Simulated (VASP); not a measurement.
Set up this calculation in VASP 6.6.1, as the native input.

| Item | Value |
| --- | --- |
| Task | relaxation of cell and atoms |
| Functional | PBE |
| Potentials or basis | VASP PAW PBE potentials, release 64 (In_d, Sb, O) |
| Cutoff | 520 eV |
| k mesh | 3 × 3 × 3 |
| Occupations | gaussian, width 0.15 eV |
| Spin | no spin polarisation |
| Further INCAR settings | PREC = Normal; ALGO = Fast; EDIFF = 0.0001; IBRION = 2; EDIFFG = -0.08; NSW = 24; ISIF = 3 |

The structure of In3SbO4 lies in POSCAR:

```
In3SbO4
1.0
   -3.3256411600      3.3256411600      3.3256411600
    3.3256411600     -3.3256411600      3.3256411600
    3.3256411600      3.3256411600     -3.3256411600
In Sb O
3 1 4
Direct
    0.0000000000      0.5000000000      0.5000000000
    0.5000000000      0.0000000000      0.5000000000
    0.5000000000      0.5000000000      0.0000000000
    0.0000000000      0.0000000000      0.0000000000
    0.3339999900      0.3339999900      0.3339999900
    0.6660000100      0.0000000000      0.0000000000
    0.0000000000      0.0000000000      0.6660000100
    0.0000000000      0.6660000100      0.0000000000
```

The cell was built by a generator and needn't be a form met in nature.

One way to write it, as run:

INCAR

```
SYSTEM = In3SbO4
ALGO = Fast
EDIFF = 1E-4
EDIFFG = -0.08
ENCUT = 520
GGA = PE
IBRION = 2
ISIF = 3
ISMEAR = 0
LASPH = .TRUE.
LCHARG = .FALSE.
LREAL = .FALSE.
LWAVE = .FALSE.
NELM = 60
NSW = 24
PREC = Normal
SIGMA = 0.15
```

KPOINTS

```
k-points
0
G
  3 3 3
  0 0 0
```

Potentials or basis: VASP PAW PBE potentials, release 64 (In_d, Sb, O).

Run with:

```sh
$ cat potpaw_PBE.64/In_d/POTCAR potpaw_PBE.64/Sb/POTCAR potpaw_PBE.64/O/POTCAR > POTCAR
$ mpirun -np 1 vasp_std > vasp.out
```

It gave:

| Property | Result |
| --- | --- |
| Relaxed volume | 20.10 Å³/atom |
| Relaxed cell | a = 5.934 Å, b = 5.934 Å, c = 5.934 Å, α = 109.47°, β = 109.47°, γ = 109.47° |
| Space group after relaxing (to 0.05 Å) | I-43m (No. 217) |
| Energy gained by relaxing | 22.4 meV/atom |
| Ionic steps | 5 |
| Pressure after relaxing | 0.5 GPa |
| Largest force after relaxing | 0.046 eV/Å |
| Band gap on the k mesh | 1.46 eV, direct |

Caveat: the k mesh is coarse (spacing up to 0.45 Å⁻¹), so the values aren't converged; spin-orbit coupling is left out, which moves the levels of the heavy elements; an odd mesh through Γ misses points on the zone boundary, where band edges often lie; the relaxation stopped at a loose force limit of 0.08 eV/Å, so its end isn't a converged minimum.

Wall time 75 s on 1 thread of Intel(R) Xeon(R) Platinum 8259CL CPU @ 2.50GHz (Skylake/Cascade Lake), with other jobs on the host, peak memory 0.2 GiB.
